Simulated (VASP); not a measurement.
The cell holds one K (bcc) (110) slab, with vacuum along c, ions free to move until forces fall under 0.03 eV/Å, no reconstruction beyond this cell, dipole correction on.

Consider the following.

```
K
1.0
    4.57261     0.00000     0.00000
   -1.52421     4.31110     0.00000
    0.00000     0.00000    29.93409
K
4
Direct
  0.75000   0.25000   0.31299
  0.25000   0.75000   0.43743
  0.75000   0.25000   0.56257
  0.25000   0.75000   0.68701
```

These are PBE GGA, VASP's PBE PAW potentials (set 64) (plane waves; VASP) values and carry that method's errors. Run with 400 eV cut-off, 7×7×1 Γ-centred mesh, first-order Methfessel-Paxton smearing of 0.10 eV, potentials K_sv.

Slab and bulk use different k-meshes, so the surface energy is good to a few per cent at best.

Predict its surface energy, work function, band gap (on the k-mesh).

The surface energy comes out as 0.11 J/m², the work function comes out as 2.44 eV and the band gap (on the k-mesh) is none (metal, semimetal or under 0.01 eV).

The cell is a thin slab with vacuum, built from K (bcc): (110) face.
